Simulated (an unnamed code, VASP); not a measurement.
## SbP: VASP beside the unnamed code

One calculation is typed for both programs; each brings its own data sets. How far apart do they land? The cell is generated by rule, not measured, and may not be a known phase. The cell is taken from a series of runs on this material, whose earlier steps may have relaxed, scaled, displaced or heated it; both programs get it as it stands.

Method: plane waves, with VASP 6.6.1 beside it; LDA, in the unnamed code.

The structure was built from a prototype and need not be the compound's stable phase.

## 1. Set-up

It takes space group P2_1 (No. 4, monoclinic). Conventional cell: a = 4.354 Å, b = 12.315 Å, c = 4.354 Å, α = 90.00°, β = 90.00°, γ = 90.00°. Nearest to Sb lie 4 P at 2.60 to 2.74 Å. Nearest to Sb lie 4 P at 2.61 to 2.72 Å. P has 4 Sb at 2.61 to 2.72 Å nearest. P has 4 Sb at 2.60 to 2.74 Å nearest. Farther neighbours are not listed.

Coordinates:

```cif
data_structure
_symmetry_space_group_name_H-M 'P 1'
_symmetry_Int_Tables_number 1
_cell_length_a 4.3540
_cell_length_b 4.3540
_cell_length_c 12.3151
_cell_angle_alpha 90.000
_cell_angle_beta 90.000
_cell_angle_gamma 90.000
_cell_volume 233.47
loop_
_atom_site_label
_atom_site_type_symbol
_atom_site_fract_x
_atom_site_fract_y
_atom_site_fract_z
_atom_site_occupancy
Sb1 Sb 0.51714 0.55206 0.25000 1
Sb2 Sb 0.48286 0.44794 0.75000 1
Sb3 Sb 0.98908 0.97894 0.00000 1
Sb4 Sb 0.01092 0.02106 0.50000 1
P5 P 0.97412 0.46365 0.87500 1
P6 P 0.02588 0.53635 0.37500 1
P7 P 0.51365 0.92778 0.62500 1
P8 P 0.48635 0.07222 0.12500 1
```

## 2. VASP: single point, LDA, pair 1

With cell and atoms fixed, the geometry can't cause a difference; cores, projectors, grids and the points listed under the comparison can.

Lines of VASP's logs that name or quote its potential files are left out.

The input, INCAR:

```
SYSTEM = SbP
PREC = Accurate
ENCUT = 500
EDIFF = 1E-06
NELM = 120
ISMEAR = 1
SIGMA = 0.15
LREAL = .FALSE.
ALGO = Normal
GGA = PW92
NBANDS = 28
LORBIT = 11
LWAVE = .FALSE.
LCHARG = .FALSE.
ISIF = 2
LASPH = .TRUE.
GGA_COMPAT = .FALSE.
KPAR = 2
```

The input, POSCAR:

```
SbP
1.0
    0.0000000000     -3.0787780828     -3.0787780828
    0.0000000000      3.0787780828     -3.0787780828
   12.3151123313      0.0000000000      0.0000000000
Sb P
4 4
Direct
    0.5171413609      0.5520604440      0.2500000000
    0.4828586391      0.4479395560      0.7500000000
    0.9890823117      0.9789390097      0.0000000000
    0.0109176883      0.0210609903      0.5000000000
    0.9741187509      0.4636476429      0.8750000000
    0.0258812491      0.5363523571      0.3750000000
    0.5136456301      0.9277830909      0.6250000000
    0.4863543699      0.0722169091      0.1250000000
```

The input, KPOINTS:

```
Automatic mesh
0
Gamma
8 8 4
0 0 0
```

PAW data sets: Sb and P (LDA family, release 64).

Launch:

```
> mpirun -np 2 vasp_std
```

Numbers of over 12 decimals in the logs are rounded to 6 here.

The log of the run:

```text
[banner, memory and clock lines left out]
running    2 mpi-ranks, on    1 nodes
 distrk:  each k-point on    1 cores,    2 groups
 distr:  one band on    1 cores,    1 groups

 POSCAR found type information on POSCAR SbP
 POSCAR found :  2 types and       8 ions
|                                                                             |
|               ----> ADVICE to this user running VASP <----                  |
|                                                                             |
|     You enforced a specific xc type in the INCAR file but a different       |
|     [... a line on the potential file left out ...]
|     I HOPE YOU KNOW WHAT YOU ARE DOING!                                     |
|                                                                             |

 LDA part: xc-table for (Slater(with rela. corr.)+PW92), standard interpolation
 POSCAR, INCAR and KPOINTS ok, starting setup
 FFT: planning ... GRIDC
 FFT: planning ... GRID_SOFT
 FFT: planning ... GRID
 WAVECAR not read
 entering main loop
       N       E                     dE             d eps       ncg     rms          rms(c)
DAV:   1     0.194056813746E+03    0.19406E+03   -0.13745E+04  5712   0.110E+03
DAV:   2    -0.198204398700E+02   -0.21388E+03   -0.20819E+03  7060   0.185E+02
DAV:   3    -0.396222123854E+02   -0.19802E+02   -0.19348E+02  7140   0.602E+01
DAV:   4    -0.401940131333E+02   -0.57180E+00   -0.56508E+00  7420   0.106E+01
DAV:   5    -0.402077688742E+02   -0.13756E-01   -0.13720E-01  7540   0.175E+00    0.927E+00
DAV:   6    -0.393706057683E+02    0.83716E+00   -0.28366E+00  6688   0.536E+00    0.576E+00
DAV:   7    -0.393370712377E+02    0.33535E-01   -0.33461E-01  7036   0.231E+00    0.201E+00
DAV:   8    -0.393238924556E+02    0.13179E-01   -0.27842E-02  7032   0.707E-01    0.536E-01
DAV:   9    -0.393232663177E+02    0.62614E-03   -0.41680E-03  7332   0.291E-01    0.144E-01
DAV:  10    -0.393232863214E+02   -0.20004E-04   -0.24041E-04  7352   0.705E-02    0.718E-02
DAV:  11    -0.393232779029E+02    0.84185E-05   -0.11175E-04  6628   0.388E-02    0.148E-02
DAV:  12    -0.393232748062E+02    0.30967E-05   -0.21902E-05  6752   0.196E-02    0.113E-02
DAV:  13    -0.393232750498E+02   -0.24354E-06   -0.13306E-06  3964   0.567E-03
   1 F= -.39323275E+02 E0= -.39320702E+02  d E =-.772031E-02
```

From OUTCAR (step 2):

```text
ion  position               nearest neighbor table
   1  0.517  0.552  0.250-   8 2.60   6 2.64   6 2.70   8 2.74
   2  0.483  0.448  0.750-   7 2.60   5 2.64   5 2.70   7 2.74
   3  0.989  0.979  0.000-   5 2.61   8 2.69   8 2.71   5 2.72
   4  0.011  0.021  0.500-   6 2.61   7 2.69   7 2.71   6 2.72
   5  0.974  0.464  0.875-   3 2.61   2 2.64   2 2.70   3 2.72
   6  0.026  0.536  0.375-   4 2.61   1 2.64   1 2.70   4 2.72
   7  0.514  0.928  0.625-   2 2.60   4 2.69   4 2.71   2 2.74
   8  0.486  0.072  0.125-   1 2.60   3 2.69   3 2.71   1 2.74

  LATTYP: Found a simple tetragonal cell.
 ALAT       =     4.3540497202
 C/A-ratio  =     2.8284271248

 Subroutine GETGRP returns: Found  2 space group operations
 (whereof  1 operations were pure point group operations)

The static configuration has the point symmetry C_1 .
 The point group associated with its full space group is C_2 .

 Found    102 irreducible k-points:

   k-points           NKPTS =    102   k-points in BZ     NKDIM =    102   number of bands    NBANDS=     28

   dimension x,y,z NGX =    32 NGY =   32 NGZ =   90
   dimension x,y,z NGXF=    64 NGYF=   64 NGZF=  180

   ENCUT  =  500.0 eV  36.75 Ry    6.06 a.u.   7.94  7.94 22.45*2*pi/ulx,y,z

   NELECT =      40.0000    total number of electrons

 k-points in reciprocal lattice and weights: Automatic mesh
   0.00000000  0.00000000  0.00000000       0.004
   0.12500000  0.00000000  0.00000000       0.008
   0.00000000  0.12500000  0.00000000       0.008
   0.25000000  0.00000000  0.00000000       0.008
   0.00000000  0.25000000  0.00000000       0.008
   0.37500000  0.00000000  0.00000000       0.008
   0.00000000  0.37500000  0.00000000       0.008
   0.50000000  0.00000000  0.00000000       0.004
   0.00000000  0.50000000  0.00000000       0.004
[...]
-0.37500000  0.50000000  0.50000000       0.008
   0.50000000  0.50000000  0.50000000       0.004

 average (electrostatic) potential at core
       1 -88.9764       2 -88.9764       3 -88.9615       4 -88.9615       5 -84.9825
       6 -84.9825       7 -84.9558       8 -84.9558

 E-fermi :   5.1189

 k-point     1 :       0.0000    0.0000    0.0000
  band No.  band energies     occupation
    ...
     19       4.4278      2.00000
     20       4.4395      2.00000
     21       4.6274      2.00004
     22       4.6675      2.00018
     23       4.7971      2.00972
     24       5.6353     -0.00001
     25       5.6779     -0.00000
     26       6.0154     -0.00000
     27       7.6282     -0.00000
     28       7.6925     -0.00000

 k-point     2 :       0.1250    0.0000    0.0000
  band No.  band energies     occupation
    ...
     17       3.2462      2.00000
     18       4.3184      2.00000
     19       4.4035      2.00000
     20       4.5102      2.00000
     21       5.0334      1.81225
     22       5.1975      0.23401
     23       5.2232      0.08365
     24       5.7422     -0.00000
     25       6.0178     -0.00000
     26       6.0642     -0.00000
    ...

 k-point     3 :       0.0000    0.1250    0.0000
  band No.  band energies     occupation
    ...
     18       4.2936      2.00000
     19       4.4319      2.00000
     20       4.5867      2.00001
     21       5.0205      1.88690
     22       5.1654      0.50218
     23       5.2502     -0.01375
     24       5.7618     -0.00000
     25       5.9920     -0.00000
     26       6.0821     -0.00000
     27       7.5222     -0.00000
    ...

  Total       -0.4533101     -0.4174833      0.1706545      0.0000000     -0.5025969      0.0000000
  in kB       -3.1108627     -2.8649996      1.1711249      0.0000000     -3.4490958      0.0000000
  external PRESSURE =      -1.6015791 kB  Pullay stress =       0.0000000 kB

  energy-cutoff  :      500.00
  volume of cell :      233.47
      direct lattice vectors                 reciprocal lattice vectors
     0.000000000 -3.078778083 -3.078778083     0.000000000 -0.162402092 -0.162402092
     0.000000000  3.078778083 -3.078778083     0.000000000  0.162402092 -0.162402092
    12.315112331  0.000000000  0.000000000     0.081201046  0.000000000  0.000000000

 POSITION                                       TOTAL-FORCE (eV/Angst)
 -----------------------------------------------------------------------------------
      3.07878      0.10751     -3.29184         0.094386      0.261107     -0.422353
      9.23633     -0.10751     -2.86572         0.094386     -0.261107      0.422353
      0.00000     -0.03123     -6.05910         0.137264      0.026424      0.191854
      6.15756      0.03123     -0.09846         0.137264     -0.026424     -0.191854
     10.77572     -1.57163     -4.42656        -0.082587     -0.033656      0.053257
      4.61817      1.57163     -1.73099        -0.082587      0.033656     -0.053257
      7.69695      1.27504     -4.43784        -0.149062      0.007763      0.028940
      1.53939     -1.27504     -1.71972        -0.149062     -0.007763     -0.028940
 -----------------------------------------------------------------------------------
    total drift:                                0.000063     -0.000000      0.000000

  FREE ENERGIE OF THE ION-ELECTRON SYSTEM (eV)
  ---------------------------------------------------
  free  energy   TOTEN  =       -39.3232750498 eV

  energy  without entropy=      -39.3155547393  energy(sigma->0) =      -39.32070161

 total charge
# of ion       s       p       d       tot
------------------------------------------
    1        1.263   1.081   0.052   2.397
    2        1.263   1.081   0.052   2.397
    3        1.267   1.070   0.051   2.389
    4        1.267   1.070   0.051   2.389
    5        1.136   1.311   0.000   2.447
    6        1.136   1.311   0.000   2.447
    7        1.141   1.301   0.000   2.441
    8        1.141   1.301   0.000   2.441
--------------------------------------------------
tot          9.615   9.525   0.207  19.347

[... 3 further parts left out ...]
```

The run ends at a pressure of -0.16 GPa, with forces up to 0.51 eV/Å.

## 3. The unnamed code: single point, LDA, pair 1

The unnamed code runs on its default PAW (the set named soft_2) files.

The same cell, functional (in two slightly different forms), mesh and smearing now go to the unnamed code, which takes its cutoff from its data sets.

The input, input.yaml:

```yaml
crystal:
  lattice:
    - [0.0, -3.0787780828, -3.0787780828]
    - [0.0, 3.0787780828, -3.0787780828]
    - [12.3151123313, 0.0, 0.0]
  atoms:
    - { symbol: Sb, position: [0.5171413609, 0.552060444, 0.25] }
    - { symbol: Sb, position: [0.4828586391, 0.447939556, 0.75] }
    - { symbol: Sb, position: [-0.0109176883, -0.0210609903, 0.0] }
    - { symbol: Sb, position: [0.0109176883, 0.0210609903, 0.5] }
    - { symbol: P, position: [-0.0258812491, 0.4636476429, 0.875] }
    - { symbol: P, position: [0.0258812491, 0.5363523571, 0.375] }
    - { symbol: P, position: [0.5136456301, -0.0722169091, 0.625] }
    - { symbol: P, position: [0.4863543699, 0.0722169091, 0.125] }
kpoints:
  mp_grid: { grid: [8, 8, 4] }
hamiltonian:
  xc: lda
scf:
  occupations: { method: methfessel_paxton, width: 0.15 }
output:
  forces: true
  stress: true
  eigenvalues: true
```

Launch:

```
> dft run input.yaml --threads 4 --pin off --max-ram 7168MiB --backend cpu --events-out ev --progress --plain --runs-dir out
```

The log of the run:

```text
Engine: dft, aarch64-unknown-linux-gnu
Pseudopotentials: kind: paw
Pseudopotential: Sb, paw, valence charge 15, recommended cutoff 420 eV (normal), Sb.paw
Pseudopotential: P, paw, valence charge 5, recommended cutoff 420 eV (normal), P.paw
Functional definition: SPW92
  exchange = slater_x
  correlation = pw_c
Crystal: 8 atoms, lattice volume = 233.467 Å³
Basis set: ecut = 420 eV, 4513 PW (Γ)
Bands: 48, of which v1, the nominal top of the filled ones, is band 40 counted from 1 (39 counted from 0)
Symmetry: 2 space group operations
Space group: P21 (ITA 4), of the structure as read, at distance tolerance 6.2e-5 Å
k-points: 102 of 256 (time reversal used)
Non-local potential: Sb, projectors of the file, l = 0: 2, l = 1: 2, l = 2: 2, l = 3: 2
Non-local potential: P, projectors of the file, l = 0: 2, l = 1: 2, l = 2: 2
PAW form: soft (Blöchl's): semilocal exchange-correlation on the pseudo side does not see the compensation charge
PAW frozen core: Sb, regenerated for the run's functional, and the local potential with it (the file was generated under x = pbe(κ = 0.804, μ = 0.219515), c = pbe(β = 0.066725))
PAW frozen core: P, regenerated for the run's functional, and the local potential with it (the file was generated under x = pbe(κ = 0.804, μ = 0.219515), c = pbe(β = 0.066725))
PAW one-centre angular grid: Sb, 590 points (default); XC on 64 Gauss nodes
PAW one-centre angular grid: P, 110 points (default); XC on 64 Gauss nodes
Initial density: superposition of atomic densities (neutral atoms: chi_scale 0, normalization atom), corrected by the library's trained network
Initial wavefunctions: pseudopotential atomic-orbital guess
Functional: x = slater, c = lda
SCF iter   1: F=—  HF=-28243.182004 eV  |F-HF|=—  |Δ(HF+E_count)|=         —  Δρ=6.29e-3  dr2=9.30e-2  ethr=1.77e-3  ⟨swp⟩=7.0  Hψ=20491  notcnv=0
preconditioner: auto → Kerker (q_TF=auto, 2.282 Å⁻¹)  [metal: Δε(μ)=0.016 eV  Ē_g=7.395 eV  σ=0.150 eV  W_gap=0.09  n_scr=56 (ndim 8)  ℏωp=15.4 eV  f_vac=0.007  D(μ)=5.94/eV (n_scr^D=48)]
SCF iter   2: F=—  HF=-28243.154970 eV  |F-HF|=—  |Δ(HF+E_count)|=   2.70e-2  S|Δr|=    0.00e0  Δρ=3.43e-3  dr2=2.36e-2  ethr=1.16e-4  ⟨swp⟩=2.0  Hψ=6481  notcnv=0  defer=3
SCF iter   3: F=—  HF=-28243.147506 eV  |F-HF|=—  |Δ(HF+E_count)|=   7.46e-3  S|Δr|=    0.00e0  Δρ=5.14e-4  dr2=1.07e-3  ethr=2.95e-5  ⟨swp⟩=3.0  Hψ=9235  notcnv=0  defer=3
SCF iter   4: F=—  HF=-28243.147198 eV  |F-HF|=—  |Δ(HF+E_count)|=   3.08e-4  S|Δr|=    0.00e0  Δρ=1.78e-4  dr2=1.36e-4  ethr=1.33e-6  ⟨swp⟩=3.0  Hψ=10227  notcnv=0  defer=3
SCF iter   5: F=—  HF=-28243.147176 eV  |F-HF|=—  |Δ(HF+E_count)|=   2.26e-5  S|Δr|=    0.00e0  Δρ=6.02e-5  dr2=2.10e-5  ethr=1.70e-7  ⟨swp⟩=1.9  Hψ=5535  notcnv=0  defer=3
SCF iter   6: F=—  HF=-28243.147152 eV  |F-HF|=—  |Δ(HF+E_count)|=   2.37e-5  S|Δr|=    0.00e0  Δρ=2.16e-5  dr2=2.90e-6  ethr=2.63e-8  ⟨swp⟩=2.1  Hψ=6103  notcnv=0  defer=3
SCF iter   7: F=—  HF=-28243.147152 eV  |F-HF|=—  |Δ(HF+E_count)|=   4.31e-8  S|Δr|=    0.00e0  Δρ=7.71e-6  dr2=2.73e-7  ethr=3.63e-9  ⟨swp⟩=3.0  Hψ=9483  notcnv=0  defer=3
SCF iter   8: F=-28243.147152 eV  HF=-28243.147152 eV  |F-HF|=2.05e-8  |Δ(HF+E_count)|=   2.93e-8  S|Δr|=    0.00e0  Δρ=3.06e-6  dr2=4.91e-8  ethr=1.25e-10  ⟨swp⟩=11.7  Hψ=23627  notcnv=0
SCF 1 converged in 8 iterations: F = -28243.147152 eV  dr2 = 4.91e-8
  greatest PAW one-centre occupation: 0.998 electrons in one spin orbital (limit 2), on the Sb atom at site 1 (counted from 0), in its partial waves of l = 2
SCF converged after 8 iterations
Stability not checked: this state was not tested for a lower state beside it, because cold or Methfessel-Paxton smearing, or corrected tetrahedra, fill the levels in a way that the test cannot read (fill_not_monotonic; see scf.lower_state_search)
Free energy (F): -28243.147152 eV
Harris-Foulkes:  -28243.147152 eV  (|F-HF|=2.05e-8)
Internal energy: -28243.139647 eV  (E = F + TS)
E sigma→0 (E₀):  -28243.145276 eV
Entropy (-TS):   -0.007504 eV (-0.938 meV/atom)
Fermi energy:    6.774419 eV
--- Per-component energies (eV) ---
  E_band       = -860.311357
  E_kinetic    = 1105.581447
  E_local      = -7813.608962  (includes V_loc(G=0)·N_el)
  E_nonlocal   = 1606.346299
  E_hartree    = 3437.575436
  E_xc         = -790.621877
  E_vxc        = -625.383645  (∫ρ·V_xc dr)
  E_paw        = -19863.332642  (= ΣΔE_a)
  E_vpaw       = -2008.391815  (= ΣTr[D̂ρ^β])
  E_aug_tail   = 0.000005  (compensation charges beyond the density's cutoff)
  E_ewald      = -5927.784053
  E_core_change = 2.704700  (= ΣΔE_core)
  E_smearing   = -0.007504  (= −TS)
  E_closure    = -0.000000  (closes the sum)
  Σ components = -28243.147152   (vs F -28243.147152, Δ=0.00e0)
--- Forces (eV/Å), atoms counted from 1 ---
  atom   1  Sb     0.09439314     0.26015418    -0.40889371
  atom   2  Sb     0.09439314    -0.26015418     0.40889371
  atom   3  Sb     0.13572700     0.04280286     0.17802433
  atom   4  Sb     0.13572700    -0.04280286    -0.17802433
  atom   5  P     -0.08134173    -0.04017431     0.06764755
  atom   6  P     -0.08134173     0.04017431    -0.06764755
  atom   7  P     -0.14878237     0.00552188     0.03359176
  atom   8  P     -0.14878237    -0.00552188    -0.03359176
  max |Σ_I F_I| component: 7.93e-6 eV/Å
--- Stress (GPa, compression-positive) ---
       -0.446904       0.000000       0.000000
        0.000000      -0.433190      -0.323775
        0.000000      -0.323775      -0.025055
  P = ⅓ Tr σ = -0.3017 GPa (-3.017 kbar)
--- Band table (eV; the first three rows and the last of 102) ---
  k-point 0: bands = [... 36 lower, 4.6370, 5.9264, 6.0813, 6.0944, 6.2842, 6.3259, 6.4526, 7.2979, ... 4 higher]
  k-point 1: bands = [... 36 lower, 4.9294, 5.8961, 5.9389, 6.0763, 6.1995, 6.4200, 6.5964, 7.1729, ... 4 higher]
  k-point 2: bands = [... 36 lower, 5.4877, 5.4877, 5.9269, 5.9269, 6.3541, 6.3541, 6.8925, 6.8925, ... 4 higher]
  k-point 101: bands = [... 36 lower, 6.2536, 6.2536, 6.5637, 6.5637, 6.8547, 6.8547, 7.1692, 7.1692, ... 4 higher]
```

The job ended after 20 s (4 threads of Arm Neoverse V2, shared host; peak memory 1 GiB).

The run ends at a pressure of -0.30 GPa, with forces up to 0.49 eV/Å.

## 4. Comparison

Known differences besides the potentials themselves: the data sets hold 80 valence electrons in the unnamed code (on its default PAW (the set named soft_2) files) and 40 in VASP; the cutoff is 420 eV in the unnamed code and 500 eV in VASP; VASP's log shows a relativistic correction to its local exchange, the unnamed code's none. Total energies have different zeros and are not compared.

The two programs side by side:

| quantity | unnamed code | VASP | difference |
| --- | --- | --- | --- |
| pressure (GPa) | -0.30 | -0.16 | -0.14 |

Forces (eV/Å; atoms numbered as in POSCAR):

| atom | unnamed code x, y, z | VASP x, y, z |
| --- | --- | --- |
| Sb1 | 0.094, 0.260, -0.409 | 0.094, 0.261, -0.422 |
| Sb2 | 0.094, -0.260, 0.409 | 0.094, -0.261, 0.422 |
| Sb3 | 0.136, 0.043, 0.178 | 0.137, 0.026, 0.192 |
| Sb4 | 0.136, -0.043, -0.178 | 0.137, -0.026, -0.192 |
| P5 | -0.081, -0.040, 0.068 | -0.083, -0.034, 0.053 |
| P6 | -0.081, 0.040, -0.068 | -0.083, 0.034, -0.053 |
| P7 | -0.149, 0.006, 0.034 | -0.149, 0.008, 0.029 |
| P8 | -0.149, -0.006, -0.034 | -0.149, -0.008, -0.029 |

The forces differ by 8.8 meV/Å r.m.s., which is 5.2 % of the r.m.s. force of 0.170 eV/Å (both taken over all components).

(Part 1 of 2 ends here.)

[Lines on the potential files, build, host, timing and source positions are cut from VASP's logs without a mark.]

[Logs are printed without paths, hosts, clocks, repeated set-up lines and the standing remarks that a program may print on its own settings, such as how far it seeks lower states.]

[Hosts, paths, dates, database ids (printed as entryN), source tags and the programs' standing remarks are cut or masked in the printed files.]

[VASP runs that did not converge can be left out without a line of their own.]
